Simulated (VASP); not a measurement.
Given:

```xyz
4
Lattice="1.5651 -2.7108 0.0000 1.5651 2.7108 0.0000 0.0000 0.0000 5.0117" Properties=species:S:1:pos:R:3 pbc="T T T"
Al     1.5651    -0.9286     2.5061
Al     1.5651     0.9036     0.0002
N      1.5651    -0.9036     4.4201
N      1.5651     0.9036     1.9142
```

The numbers are results of PBE GGA, VASP's PBE PAW potentials (set 64) (plane waves; VASP), not measurements. Numerical set-up: 600 eV cut-off, 8×8×4 Γ-centred mesh, Gaussian smearing of 0.050 eV, potentials Al N.

### Question
Give the force on each atom (eV/Å).

### Answer

```json
[
 {"atom": "Al1", "Fx": "0.000", "Fy": "0.360", "Fz": "0.017"},
 {"atom": "Al2", "Fx": "0.000", "Fy": "-0.016", "Fz": "0.009"},
 {"atom": "N3", "Fx": "0.000", "Fy": "-0.037", "Fz": "-0.010"},
 {"atom": "N4", "Fx": "0.000", "Fy": "-0.307", "Fz": "-0.017"}
]
```

### Question
Give the stress tensor in GPa (positive for a compressed cell).

### Answer

```
 0.55   0.00   0.00
 0.00  -0.95   0.43
 0.00   0.43   0.05
```
The pressure is its mean diagonal, -0.12 GPa.

The compound is AlN in the wurtzite structure. This cell was strained or had an atom moved on purpose.
